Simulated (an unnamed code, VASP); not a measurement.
**Cross-check of W2Au (W-Au-W stack, (100) layers) between VASP and the unnamed code**

One calculation is typed for both programs; each brings its own data sets. How far apart do they land? The cell is taken from a series of runs on this material, whose earlier steps may have relaxed, scaled, displaced or heated it; both programs get it as it stands.

Main program and level: unnamed code; plane waves, with VASP 6.6.1 beside it; PBEsol.

### Step 1. The starting structure

The cell holds 3 atoms: 2 W and 1 Au. Cell: a = 2.596 Å, b = 2.596 Å, c = 31.960 Å, α = 90.0°, β = 90.0°, γ = 90.0°. It derives from W2Au. Vacuum lies along c.

Coordinates:

```xyz
3
Lattice="2.5955 0.0000 0.0000 0.0000 2.5955 0.0000 0.0000 0.0000 31.9600" Properties=species:S:1:pos:R:3
W     0.0000    0.0000    5.2582
W     0.0000    0.0000    9.8218
Au    1.2978    1.2978    7.5400
```

### Step 2. VASP: zone-centre phonons, PBEsol

Second derivatives magnify differences that forces hide, and they need a tight electronic threshold.

Lines of VASP's logs that name or quote its potential files are left out.

Input file INCAR:

```
SYSTEM = W2Au
PREC = Accurate
ENCUT = 600
EDIFF = 1E-08
NELM = 120
ISMEAR = 1
SIGMA = 0.2
LREAL = .FALSE.
ALGO = Normal
GGA = PS
NBANDS = 17
LASPH = .TRUE.
LORBIT = 11
LWAVE = .FALSE.
LCHARG = .FALSE.
ISIF = 2
IBRION = 8
GGA_COMPAT = .FALSE.
NELMDL = -8
KPAR = 2
```

Input file POSCAR:

```
W2Au
1.0
    2.5955196215      0.0000000000      0.0000000000
    0.0000000000      2.5955196215      0.0000000000
    0.0000000000      0.0000000000     31.9599997232
W Au
2 1
Direct
    0.0000000000      0.0000000000      0.1645229313
    0.0000000000      0.0000000000      0.3073168725
    0.5000000000      0.5000000000      0.2359199019
```

Input file KPOINTS:

```
Automatic mesh
0
Gamma
6 6 1
0 0 0
```

PAW data sets: W and Au (PBE family, release 64).

Command:

```
$ mpirun -np 2 vasp_std
```

Numbers of over 12 decimals in the logs are rounded to 6 here.

Output:

```text
[banner, memory and clock lines left out]
running    2 mpi-ranks, on    1 nodes
 distrk:  each k-point on    1 cores,    2 groups
 distr:  one band on    1 cores,    1 groups

 POSCAR found type information on POSCAR W Au
 POSCAR found :  2 types and       3 ions
|                                                                             |
|               ----> ADVICE to this user running VASP <----                  |
|                                                                             |
|     You enforced a specific xc type in the INCAR file but a different       |
|     [... a line on the potential file left out ...]
|     I HOPE YOU KNOW WHAT YOU ARE DOING!                                     |
|                                                                             |

 LDA part: xc-table for (Slater+PW92), standard interpolation
 POSCAR, INCAR and KPOINTS ok, starting setup
 FFT: planning ... GRIDC
 FFT: planning ... GRID_SOFT
 FFT: planning ... GRID
 WAVECAR not read
 entering main loop
       N       E                     dE             d eps       ncg     rms          rms(c)
DAV:   1     0.150561713405E+03    0.15056E+03   -0.89404E+03   340   0.112E+03
DAV:   2    -0.185058442694E+02   -0.16907E+03   -0.16170E+03   523   0.216E+02
DAV:   3    -0.293334806387E+02   -0.10828E+02   -0.10652E+02   433   0.621E+01
DAV:   4    -0.295445510402E+02   -0.21107E+00   -0.20993E+00   468   0.917E+00
DAV:   5    -0.295494592511E+02   -0.49082E-02   -0.49047E-02   503   0.117E+00
DAV:   6    -0.295496203290E+02   -0.16108E-03   -0.16107E-03   526   0.165E-01
DAV:   7    -0.295496258535E+02   -0.55246E-05   -0.55246E-05   535   0.232E-02
DAV:   8    -0.295496260866E+02   -0.23302E-06   -0.23308E-06   526   0.360E-03    0.261E+01
DAV:   9    -0.280422178892E+02    0.15074E+01   -0.10973E+01   404   0.283E+01    0.189E+01
DAV:  10    -0.277058194071E+02    0.33640E+00   -0.62680E+00   391   0.201E+01    0.367E+00
DAV:  11    -0.273874193436E+02    0.31840E+00   -0.25110E+00   390   0.131E+01    0.216E+00
DAV:  12    -0.273874624596E+02   -0.43116E-04   -0.85309E-02   377   0.258E+00    0.147E+00
DAV:  13    -0.273778849430E+02    0.95775E-02   -0.37266E-02   398   0.167E+00    0.772E-01
DAV:  14    -0.273770438942E+02    0.84105E-03   -0.65248E-03   481   0.493E-01    0.178E-01
[...]
DAV:  24    -0.273768924869E+02   -0.28575E-05   -0.26631E-07   333   0.131E-03    0.104E-03
DAV:  25    -0.273768945277E+02   -0.20408E-05   -0.34313E-08   278   0.114E-03    0.748E-04
DAV:  26    -0.273768962466E+02   -0.17189E-05   -0.40981E-08   276   0.446E-04    0.780E-04
DAV:  27    -0.273768967210E+02   -0.47434E-06   -0.10462E-08   274   0.574E-04    0.107E-04
DAV:  28    -0.273768969548E+02   -0.23383E-06   -0.33531E-09   247   0.198E-04    0.455E-05
DAV:  29    -0.273768970647E+02   -0.10985E-06   -0.18595E-09   240   0.115E-04    0.854E-05
DAV:  30    -0.273768971081E+02   -0.43421E-07   -0.70471E-10   238   0.128E-04    0.150E-05
DAV:  31    -0.273768971142E+02   -0.61482E-08    0.11036E-10   206   0.397E-05
   1 F= -.27376897E+02 E0= -.27372639E+02  d E =-.127742E-01
 Linear response reoptimize wavefunctions to high precision
DAV:   1    -0.273768971185E+02   -0.42710E-08    0.10633E-10   268   0.222E-05
DAV:   2    -0.273768971185E+02   -0.40018E-10    0.15850E-10   208   0.849E-06
 Linear response DOF=           4
 Linear response progress:
  Degree of freedom:   1/  4
       N       E                     dE             d eps       ncg     rms          rms(c)
RMM:   1    -0.111113961446E+00   -0.11111E+00   -0.79145E-02   874   0.166E+00
RMM:   2    -0.110735001497E+00    0.37896E-03   -0.11045E-03   821   0.185E-01    0.151E-01
RMM:   3    -0.109816542575E+00    0.91846E-03   -0.35973E-04   795   0.977E-02    0.865E-02
RMM:   4    -0.109336905618E+00    0.47964E-03   -0.48644E-04   804   0.117E-01    0.155E-02
RMM:   5    -0.109364517095E+00   -0.27611E-04   -0.15022E-05   930   0.168E-02    0.888E-03
RMM:   6    -0.109358589761E+00    0.59273E-05   -0.20132E-06   909   0.838E-03    0.129E-03
RMM:   7    -0.109356195946E+00    0.23938E-05   -0.25154E-07   954   0.175E-03    0.826E-04
RMM:   8    -0.109352042594E+00    0.41534E-05    0.42722E-09   930   0.659E-04    0.201E-04
RMM:   9    -0.109351079264E+00    0.96333E-06    0.18934E-09   985   0.240E-04    0.525E-05
RMM:  10    -0.109351045560E+00    0.33704E-07   -0.54595E-09  1011   0.729E-05    0.340E-05
RMM:  11    -0.109351032355E+00    0.13205E-07    0.25961E-09   974   0.595E-05    0.593E-06
RMM:  12    -0.109351044899E+00   -0.12544E-07   -0.59572E-09  1040   0.298E-05    0.266E-06
RMM:  13    -0.109351046178E+00   -0.12785E-08   -0.22942E-09   987   0.236E-05    0.104E-06
 first order change of Fermi-energy  -0.19786E-02
 force on displaced ion       1 direction 1 :  -1.647   0.000  -0.003
 Linear response progress:
  Degree of freedom:   2/  4
       N       E                     dE             d eps       ncg     rms          rms(c)
RMM:   1    -0.166472318812E+00   -0.16647E+00   -0.83110E-02   532   0.161E+00
RMM:   2    -0.164070746259E+00    0.24016E-02   -0.19271E-03   516   0.239E-01    0.214E-01
RMM:   3    -0.163994505991E+00    0.76240E-04   -0.23285E-04   537   0.845E-02    0.136E-01
RMM:   4    -0.164770404372E+00   -0.77590E-03   -0.10678E-03   656   0.133E-01    0.105E-01
RMM:   5    -0.163981484732E+00    0.78892E-03   -0.72041E-04   612   0.979E-02    0.191E-02
RMM:   6    -0.163943744399E+00    0.37740E-04   -0.16403E-05   537   0.221E-02    0.813E-03
RMM:   7    -0.163933725005E+00    0.10019E-04   -0.21650E-06   559   0.848E-03    0.267E-03
RMM:   8    -0.163931748558E+00    0.19764E-05   -0.25048E-07   548   0.272E-03    0.102E-03
RMM:   9    -0.163929057356E+00    0.26912E-05   -0.43618E-08   582   0.746E-04    0.209E-04
RMM:  10    -0.163928612898E+00    0.44446E-06   -0.54091E-09   582   0.276E-04    0.770E-05
RMM:  11    -0.163928658531E+00   -0.45633E-07   -0.32985E-08   582   0.122E-04    0.379E-05
RMM:  12    -0.163928633049E+00    0.25482E-07   -0.76349E-08   592   0.754E-05    0.185E-05
RMM:  13    -0.163928743028E+00   -0.10998E-06   -0.39814E-08   611   0.990E-05    0.136E-05
RMM:  14    -0.163928771275E+00   -0.28247E-07   -0.63007E-08   606   0.642E-05    0.985E-06
RMM:  15    -0.163928822340E+00   -0.51065E-07   -0.34946E-08   604   0.509E-05    0.331E-06
RMM:  16    -0.163928826713E+00   -0.43730E-08   -0.20390E-08   609   0.279E-05    0.175E-06
 first order change of Fermi-energy   0.35834E+00
 force on displaced ion       1 direction 3 :   0.000  -0.000  -5.378
 Linear response progress:
  Degree of freedom:   3/  4
       N       E                     dE             d eps       ncg     rms          rms(c)
RMM:   1    -0.264958291931E+00   -0.26496E+00   -0.21766E-01   972   0.340E+00
RMM:   2    -0.264593431597E+00    0.36486E-03   -0.29857E-03   835   0.420E-01    0.133E-01
RMM:   3    -0.263853577126E+00    0.73985E-03   -0.64535E-04   823   0.143E-01    0.659E-02
RMM:   4    -0.263584961956E+00    0.26862E-03   -0.71444E-04   874   0.135E-01    0.165E-02
RMM:   5    -0.263492736277E+00    0.92226E-04   -0.37847E-05   848   0.362E-02    0.766E-03
RMM:   6    -0.263458548780E+00    0.34187E-04   -0.99789E-06   848   0.169E-02    0.118E-03
RMM:   7    -0.263444032648E+00    0.14516E-04   -0.52782E-07   925   0.362E-03    0.512E-04
RMM:   8    -0.263438082184E+00    0.59505E-05   -0.95964E-09   894   0.656E-04    0.168E-04
RMM:   9    -0.263437909107E+00    0.17308E-06    0.37677E-09   945   0.210E-04    0.101E-04
RMM:  10    -0.263436591029E+00    0.13181E-05   -0.24293E-09   893   0.208E-04    0.207E-05
RMM:  11    -0.263436651162E+00   -0.60133E-07    0.87241E-09   963   0.650E-05    0.823E-06
RMM:  12    -0.263436705243E+00   -0.54081E-07   -0.73805E-09   986   0.360E-05    0.335E-06
RMM:  13    -0.263436744541E+00   -0.39298E-07   -0.15537E-09   960   0.302E-05    0.371E-07
RMM:  14    -0.263436749321E+00   -0.47804E-08    0.24014E-09   750   0.264E-05    0.168E-07
 first order change of Fermi-energy  -0.33730E-04
 force on displaced ion       3 direction 1 :  -2.931   0.000   0.000
 Linear response progress:
  Degree of freedom:   4/  4
       N       E                     dE             d eps       ncg     rms          rms(c)
RMM:   1    -0.361471518087E+00   -0.36147E+00   -0.21401E-01   605   0.359E+00
RMM:   2    -0.358735985593E+00    0.27355E-02   -0.51548E-03   519   0.500E-01    0.218E-01
RMM:   3    -0.358317551563E+00    0.41843E-03   -0.76032E-04   528   0.157E-01    0.142E-01
RMM:   4    -0.358942727886E+00   -0.62518E-03   -0.95367E-04   582   0.151E-01    0.981E-02
RMM:   5    -0.358422602355E+00    0.52013E-03   -0.44376E-04   552   0.871E-02    0.236E-02
RMM:   6    -0.358353108213E+00    0.69494E-04   -0.11431E-04   517   0.587E-02    0.409E-03
RMM:   7    -0.358318384079E+00    0.34724E-04   -0.63372E-06   539   0.157E-02    0.186E-03
RMM:   8    -0.358297626673E+00    0.20757E-04   -0.37598E-07   571   0.295E-03    0.433E-04
RMM:   9    -0.358292343437E+00    0.52832E-05    0.55976E-08   570   0.810E-04    0.131E-04
RMM:  10    -0.358292357147E+00   -0.13710E-07    0.26703E-08   583   0.234E-04    0.652E-05
RMM:  11    -0.358291679351E+00    0.67780E-06    0.42388E-08   580   0.105E-04    0.359E-05
RMM:  12    -0.358291267655E+00    0.41170E-06    0.17931E-07   586   0.657E-05    0.234E-05
RMM:  13    -0.358291443325E+00   -0.17567E-06    0.28416E-10   617   0.108E-04    0.151E-05
RMM:  14    -0.358291401126E+00    0.42199E-07    0.12824E-07   576   0.620E-05    0.704E-06
RMM:  15    -0.358291430071E+00   -0.28945E-07    0.10130E-07   601   0.436E-05    0.375E-06
RMM:  16    -0.358291423791E+00    0.62799E-08    0.15274E-08   593   0.304E-05    0.275E-06
 first order change of Fermi-energy   0.13876E-03
 force on displaced ion       3 direction 3 :   0.000  -0.000  -8.682
 Linear response finished
```

From OUTCAR (step 2):

```text
ion  position               nearest neighbor table
   1  0.000  0.000  0.165-   3 2.93   3 2.93   3 2.93   3 2.93
   2  0.000  0.000  0.307-   3 2.93   3 2.93   3 2.93   3 2.93
   3  0.500  0.500  0.236-   1 2.93   1 2.93   1 2.93   1 2.93   2 2.93   2 2.93   2 2.93   2 2.93

  LATTYP: Found a simple tetragonal cell.
 ALAT       =     2.5955196215
 C/A-ratio  =    12.3135265318

 Subroutine GETGRP returns: Found 16 space group operations
 (whereof  8 operations were pure point group operations)

The static configuration has the point symmetry C_4v.
 The point group associated with its full space group is D_4h.

 Found     10 irreducible k-points:

   k-points           NKPTS =     10   k-points in BZ     NKDIM =     10   number of bands    NBANDS=     17

   dimension x,y,z NGX =    24 NGY =   24 NGZ =  256
   dimension x,y,z NGXF=    48 NGYF=   48 NGZF=  512

   ENCUT  =  600.0 eV  44.10 Ry    6.64 a.u.   5.18  5.18 63.83*2*pi/ulx,y,z

   NELECT =      23.0000    total number of electrons

 k-points in reciprocal lattice and weights: Automatic mesh
   0.00000000  0.00000000  0.00000000       0.028
   0.16666667  0.00000000  0.00000000       0.111
   0.33333333  0.00000000  0.00000000       0.111
   0.50000000  0.00000000  0.00000000       0.056
   0.16666667  0.16666667  0.00000000       0.111
   0.33333333  0.16666667  0.00000000       0.222
   0.50000000  0.16666667  0.00000000       0.111
   0.33333333  0.33333333  0.00000000       0.111
   0.50000000  0.33333333  0.00000000       0.111
   0.50000000  0.50000000  0.00000000       0.028

 average (electrostatic) potential at core
       1 -47.5644       2 -47.5644       3 -76.6406

  Total       -0.8625662     -0.8625662     -0.9431282      0.0000000      0.0000000      0.0000000
  in kB       -6.4187080     -6.4187080     -7.0182025      0.0000000      0.0000000      0.0000000
  external PRESSURE =      -6.6185395 kB  Pullay stress =       0.0000000 kB

  energy-cutoff  :      600.00
  volume of cell :      215.31
      direct lattice vectors                 reciprocal lattice vectors
     2.595519621  0.000000000  0.000000000     0.385279307  0.000000000  0.000000000
     0.000000000  2.595519621  0.000000000     0.000000000  0.385279307  0.000000000
     0.000000000  0.000000000 31.959999723     0.000000000  0.000000000  0.031289112

 POSITION                                       TOTAL-FORCE (eV/Angst)
 -----------------------------------------------------------------------------------
      0.00000      0.00000      5.25815         0.000000      0.000000      0.205103
      0.00000      0.00000      9.82185         0.000000      0.000000     -0.205103
      1.29776      1.29776      7.54000         0.000000     -0.000000     -0.000000
 -----------------------------------------------------------------------------------
    total drift:                                0.000000      0.000000      0.000032

 Eigenvectors and eigenvalues of the dynamical matrix
 ----------------------------------------------------

   1 f  =    4.067351 THz    25.555923 2PiTHz  135.672242 cm-1    16.821207 meV
             X         Y         Z           dx          dy          dz
      0.000000  0.000000  5.258153    -0.000000    0.000000   -0.417627
      0.000000  0.000000  9.821847    -0.000000    0.000000   -0.417627
      1.297760  1.297760  7.540000     0.000000   -0.000000    0.806954

   2 f  =    2.919998 THz    18.346888 2PiTHz   97.400646 cm-1    12.076136 meV
             X         Y         Z           dx          dy          dz
      0.000000  0.000000  5.258153    -0.000000    0.000000    0.707107
      0.000000  0.000000  9.821847    -0.000000   -0.000000   -0.707107
      1.297760  1.297760  7.540000     0.000000   -0.000000    0.000000

   3 f  =    2.362539 THz    14.844272 2PiTHz   78.805825 cm-1     9.770673 meV
             X         Y         Z           dx          dy          dz
      0.000000  0.000000  5.258153     0.309573   -0.279882    0.000000
      0.000000  0.000000  9.821847     0.309573   -0.279882   -0.000000
      1.297760  1.297760  7.540000    -0.598809    0.541377    0.000000

   4 f  =    2.362539 THz    14.844272 2PiTHz   78.805825 cm-1     9.770673 meV
             X         Y         Z           dx          dy          dz
      0.000000  0.000000  5.258153     0.279882    0.309573    0.000000
      0.000000  0.000000  9.821847     0.279882    0.309573    0.000000
      1.297760  1.297760  7.540000    -0.541377   -0.598809   -0.000000

   5 f  =    1.559901 THz     9.801144 2PiTHz   52.032682 cm-1     6.451227 meV
             X         Y         Z           dx          dy          dz
      0.000000  0.000000  5.258153     0.707107   -0.000000   -0.000000
      0.000000  0.000000  9.821847    -0.707107    0.000000    0.000000
      1.297760  1.297760  7.540000     0.000000   -0.000000    0.000000

   6 f  =    1.559901 THz     9.801144 2PiTHz   52.032682 cm-1     6.451227 meV
             X         Y         Z           dx          dy          dz
      0.000000  0.000000  5.258153    -0.000000   -0.707107    0.000000
      0.000000  0.000000  9.821847     0.000000    0.707107   -0.000000
      1.297760  1.297760  7.540000    -0.000000    0.000000    0.000000

   7 f/i=    0.000025 THz     0.000159 2PiTHz    0.000844 cm-1     0.000105 meV
             X         Y         Z           dx          dy          dz
      0.000000  0.000000  5.258153    -0.000000    0.000000    0.570603
      0.000000  0.000000  9.821847    -0.000000    0.000000    0.570603
      1.297760  1.297760  7.540000    -0.000000    0.000000    0.590614

   8 f/i=    0.001190 THz     0.007475 2PiTHz    0.039683 cm-1     0.004920 meV
             X         Y         Z           dx          dy          dz
      0.000000  0.000000  5.258153    -0.541654    0.180117   -0.000000
      0.000000  0.000000  9.821847    -0.541654    0.180117   -0.000000
      1.297760  1.297760  7.540000    -0.560050    0.186234   -0.000000

   9 f/i=    0.001190 THz     0.007475 2PiTHz    0.039683 cm-1     0.004920 meV
             X         Y         Z           dx          dy          dz
      0.000000  0.000000  5.258153    -0.180117   -0.541654    0.000000
      0.000000  0.000000  9.821847    -0.180117   -0.541654    0.000000
      1.297760  1.297760  7.540000    -0.186234   -0.560050    0.000000

 ELASTIC MODULI CONTR FROM IONIC RELAXATION (kBar)
 Direction    XX          YY          ZZ          XY          YZ          ZX
 --------------------------------------------------------------------------------
 XX        -137.4966   -137.4966   -265.1944      0.0000      0.0000      0.0000
 YY        -137.4966   -137.4966   -265.1944      0.0000      0.0000      0.0000
 ZZ        -265.1944   -265.1944   -511.4897      0.0000      0.0000      0.0000
 XY           0.0000      0.0000      0.0000      0.0000      0.0000      0.0000
 YZ           0.0000      0.0000      0.0000      0.0000   -206.8183      0.0000
 ZX           0.0000      0.0000      0.0000      0.0000      0.0000    -46.9286
 --------------------------------------------------------------------------------
```

This run has no spin polarisation. Its electron count is odd, so without a moment it is a metal by construction.

(Part 1 of 2 ends here.)

[Lines on the potential files, build, host, timing and source positions are cut from VASP's logs without a mark.]

[Logs are printed without paths, hosts, clocks, repeated set-up lines and the standing remarks that a program may print on its own settings, such as how far it seeks lower states.]

[Hosts, paths, dates, database ids (printed as entryN), source tags and the programs' standing remarks are cut or masked in the printed files.]

[VASP runs that did not converge can be left out without a line of their own.]
